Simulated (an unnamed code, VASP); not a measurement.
# SiS2 (1T-SiS2, 1 layer): VASP beside the unnamed code, part 2 of 2

Aim: how closely do two programs agree when they are given the same cell, functional and k mesh? The structure shown is the end of the unnamed-code relaxation below.

VASP 6.6.1 and the unnamed code.

So far: The structure; the unnamed code: relaxation, PBE.

## 3. VASP: single point, PBE

Level of this step: PBE; plane waves and PAW (S, Si) (VASP).

The same cell, functional, mesh and smearing now go to VASP, with its own data sets.

Lines of VASP's logs that name or quote its potential files are left out.

INCAR

```
SYSTEM = SiS2
PREC = Accurate
ENCUT = 500
EDIFF = 1E-06
NELM = 120
ISMEAR = -1
SIGMA = 0.05
LREAL = .FALSE.
ALGO = Normal
GGA = PE
NBANDS = 14
LORBIT = 11
LWAVE = .FALSE.
LCHARG = .FALSE.
ISIF = 2
LDIPOL = .TRUE.
IDIPOL = 3
DIPOL = 0.5 0.5 0.5
LVHAR = .TRUE.
LASPH = .TRUE.
GGA_COMPAT = .FALSE.
EFERMI = MIDGAP
NELMDL = -8
```

POSCAR

```
SiS2
1.0
    3.3006515337      0.0000000000      0.0000000000
   -1.6503257669      2.8584480772      0.0000000000
    0.0000000000      0.0000000000     23.7888543820
S Si
2 1
Direct
    0.6666666667      0.3333333333      0.4443536066
    0.3333333333      0.6666666667      0.5556464571
    0.0000000000      0.0000000000      0.4999999363
```

KPOINTS

```
Automatic mesh
0
Gamma
12 12 1
0 0 0
```

The projector-augmented-wave data sets are S and Si (PBE family, release 64).

The run is started by

```
$ mpirun -np 1 vasp_std
```

Numbers of over 12 decimals in the logs are rounded to 6 here.

Output:

```text
[banner, memory and clock lines left out]
running    1 mpi-ranks, on    1 nodes
 distrk:  each k-point on    1 cores,    1 groups
 distr:  one band on    1 cores,    1 groups

 POSCAR found type information on POSCAR S Si
 POSCAR found :  2 types and       3 ions
 LDA part: xc-table for (Slater+PW92), standard interpolation
 POSCAR, INCAR and KPOINTS ok, starting setup
 FFT: planning ... GRIDC
 FFT: planning ... GRID_SOFT
 FFT: planning ... GRID
 WAVECAR not read
 entering main loop
       N       E                     dE             d eps       ncg     rms          rms(c)
DAV:   1     0.121989496910E+03    0.12199E+03   -0.49218E+03   532   0.783E+02
DAV:   2    -0.998666498811E+00   -0.12299E+03   -0.11227E+03   902   0.153E+02
DAV:   3    -0.152036361676E+02   -0.14205E+02   -0.14002E+02   750   0.636E+01
DAV:   4    -0.155891095703E+02   -0.38547E+00   -0.38412E+00   700   0.128E+01
DAV:   5    -0.156022754757E+02   -0.13166E-01   -0.13162E-01   744   0.242E+00
DAV:   6    -0.156028315060E+02   -0.55603E-03   -0.55601E-03   806   0.455E-01
DAV:   7    -0.156028417878E+02   -0.10282E-04   -0.10280E-04   766   0.522E-02
DAV:   8    -0.156028421164E+02   -0.32858E-06   -0.32916E-06   684   0.832E-03    0.115E+01
DAV:   9    -0.153618528491E+02    0.24099E+00   -0.33880E-01   706   0.318E+00    0.694E+00
DAV:  10    -0.153281251128E+02    0.33728E-01   -0.29800E-01   712   0.306E+00    0.107E+00
DAV:  11    -0.153208884630E+02    0.72366E-02   -0.34992E-02   694   0.121E+00    0.517E-01
DAV:  12    -0.153206378993E+02    0.25056E-03   -0.24060E-03   760   0.325E-01    0.250E-01
DAV:  13    -0.153206519040E+02   -0.14005E-04   -0.26331E-04   716   0.112E-01    0.156E-01
DAV:  14    -0.153205744594E+02    0.77445E-04   -0.11573E-04   724   0.694E-02    0.729E-02
DAV:  15    -0.153206296795E+02   -0.55220E-04   -0.75095E-06   664   0.175E-02    0.297E-02
DAV:  16    -0.153207703110E+02   -0.14063E-03   -0.45722E-05   646   0.305E-02    0.881E-03
DAV:  17    -0.153208689961E+02   -0.98685E-04   -0.89500E-06   688   0.139E-02    0.143E-02
DAV:  18    -0.153209318376E+02   -0.62842E-04   -0.28319E-06   700   0.824E-03    0.468E-03
DAV:  19    -0.153209439228E+02   -0.12085E-04   -0.28552E-07   580   0.302E-03    0.364E-03
DAV:  20    -0.153209689143E+02   -0.24992E-04   -0.43403E-07   590   0.241E-03    0.198E-03
DAV:  21    -0.153209804800E+02   -0.11566E-04   -0.29195E-07   606   0.167E-03    0.235E-03
DAV:  22    -0.153209846724E+02   -0.41924E-05   -0.97807E-08   572   0.110E-03    0.173E-04
DAV:  23    -0.153209854391E+02   -0.76667E-06   -0.21652E-08   530   0.487E-04
   1 F= -.15320985E+02 E0= -.15320985E+02  d E =-.867820E-07
```

Parts of OUTCAR (step 3):

```text
ion  position               nearest neighbor table
   1  0.667  0.333  0.444-   3 2.32   3 2.32   3 2.32
   2  0.333  0.667  0.556-   3 2.32   3 2.32   3 2.32
   3  0.000  0.000  0.500-   1 2.32   1 2.32   1 2.32   2 2.32   2 2.32   2 2.32

  LATTYP: Found a hexagonal cell.
 ALAT       =     3.3006515337
 C/A-ratio  =     7.2073207787

 Subroutine GETGRP returns: Found 12 space group operations
 (whereof 12 operations were pure point group operations)

The static configuration has the point symmetry D_3d.

 Found     19 irreducible k-points:

   k-points           NKPTS =     19   k-points in BZ     NKDIM =     19   number of bands    NBANDS=     14

   dimension x,y,z NGX =    24 NGY =   24 NGZ =  180
   dimension x,y,z NGXF=    48 NGYF=   48 NGZF=  360

   ENCUT  =  500.0 eV  36.75 Ry    6.06 a.u.   6.02  6.02 43.37*2*pi/ulx,y,z

   NELECT =      16.0000    total number of electrons

 k-points in reciprocal lattice and weights: Automatic mesh
   0.00000000  0.00000000  0.00000000       0.007
   0.08333333  0.00000000  0.00000000       0.042
   0.16666667  0.00000000  0.00000000       0.042
   0.25000000  0.00000000  0.00000000       0.042
   0.33333333  0.00000000  0.00000000       0.042
   0.41666667 -0.00000000  0.00000000       0.042
   0.50000000  0.00000000  0.00000000       0.021
   0.08333333  0.08333333  0.00000000       0.042
   0.16666667  0.08333333  0.00000000       0.083
[...]
0.33333333  0.25000000  0.00000000       0.083
   0.33333333  0.33333333  0.00000000       0.014

 dipolmoment           0.000000      0.000000     -0.000004 electrons x Angstroem

 average (electrostatic) potential at core
       1 -94.2862       2 -94.2862       3 -93.2775

 E-fermi :  -2.9416

 k-point     1 :       0.0000    0.0000    0.0000
  band No.  band energies     occupation
    ...
      4      -4.7819      2.00000
      5      -4.0938      2.00000
      6      -4.0938      2.00000
      7      -4.0364      2.00000
      8      -4.0364      2.00000
      9       0.1907      0.00000
     10       0.8967      0.00000
     11       1.5481      0.00000
     12       1.5481      0.00000
     13       2.2112      0.00000
    ...

 k-point     2 :       0.0833    0.0000    0.0000
  band No.  band energies     occupation
    ...
      4      -5.1573      2.00000
      5      -4.7091      2.00000
      6      -4.6312      2.00000
      7      -4.2400      2.00000
      8      -3.7179      2.00000
      9       0.4724      0.00000
     10       1.2622      0.00000
     11       1.6851      0.00000
     12       1.7507      0.00000
     13       2.4929      0.00000
    ...

 k-point     3 :       0.1667    0.0000    0.0000
  band No.  band energies     occupation
    ...
      4      -6.6787      2.00000
      5      -5.2538      2.00000
      6      -5.1747      2.00000
      7      -4.6217      2.00000
      8      -3.6694      2.00000
      9       0.0037      0.00000
     10       1.7908      0.00000
     11       2.2919      0.00000
     12       2.5632      0.00000
     13       2.6705      0.00000
    ...

  Total       -0.0878820     -0.0878820     -0.0763412      0.0000000      0.0000000      0.0000000
  in kB       -0.6273457     -0.6273457     -0.5449616      0.0000000      0.0000000      0.0000000
  external PRESSURE =      -0.5998843 kB  Pullay stress =       0.0000000 kB

  energy-cutoff  :      500.00
  volume of cell :      224.44
      direct lattice vectors                 reciprocal lattice vectors
     3.300651534  0.000000000  0.000000000     0.302970486  0.174920092  0.000000000
    -1.650325767  2.858448077  0.000000000     0.000000000  0.349840184  0.000000000
     0.000000000  0.000000000 23.788854382     0.000000000  0.000000000  0.042036493

 POSITION                                       TOTAL-FORCE (eV/Angst)
 -----------------------------------------------------------------------------------
      1.65033      0.95282     10.57066         0.000000     -0.000000      0.021495
     -0.00000      1.90563     13.21819        -0.000000     -0.000000     -0.021495
      0.00000      0.00000     11.89443        -0.000000      0.000000      0.000000
 -----------------------------------------------------------------------------------
    total drift:                                0.000000      0.000000     -0.000947

  FREE ENERGIE OF THE ION-ELECTRON SYSTEM (eV)
  ---------------------------------------------------
  free  energy   TOTEN  =       -15.3209854391 eV

  energy  without entropy=      -15.3209853523  energy(sigma->0) =      -15.32098540

 vacuum level on the upper side and lower side of the slab         2.792         2.792

 total charge
# of ion       s       p       d       tot
------------------------------------------
    1        1.356   2.384   0.000   3.740
    2        1.356   2.384   0.000   3.740
    3        0.662   0.780   0.000   1.442
--------------------------------------------------
tot          3.374   5.549   0.000   8.922

[... 3 further parts left out ...]
```

## 4. Comparison

Known differences besides the potentials themselves: the cutoff is 420 eV in the unnamed code and 500 eV in VASP; the unnamed code's pressure holds a Pulay correction, VASP's none. Total energies have different zeros and are not compared.

Compared:

```csv
quantity,unnamed code,VASP,difference
pressure (GPa),0.00,-0.06,+0.06
gap on the k mesh (eV),1.407,1.405,+0.002
```

The largest component of a force difference here is 20 meV/Å. A gap on the mesh is an upper bound, since the band edges may lie between its points. Where the cell holds vacuum, a pressure given here is an average over it and none of the material.

## 5. Summary of results

```json
{
  "difference in gap on the k mesh (single point, PBE)": "0.0018 eV",
  "r.m.s. force difference (single point, PBE)": "9.4 meV/Å"
}
```

In words: The r.m.s. force difference is 9.4 meV/Å (single point, PBE), within the 12 meV/Å picked in this series as the mark of a large difference. Such differences can come from data sets, numerical settings and the points named under the comparisons, not from the functional's error against experiment.

[Lines on the potential files, build, host, timing and source positions are cut from VASP's logs without a mark.]

[Logs are printed without paths, hosts, clocks, repeated set-up lines and the standing remarks that a program may print on its own settings, such as how far it seeks lower states.]

[Hosts, paths, dates, database ids (printed as entryN), source tags and the programs' standing remarks are cut or masked in the printed files.]

[VASP runs that did not converge can be left out without a line of their own.]
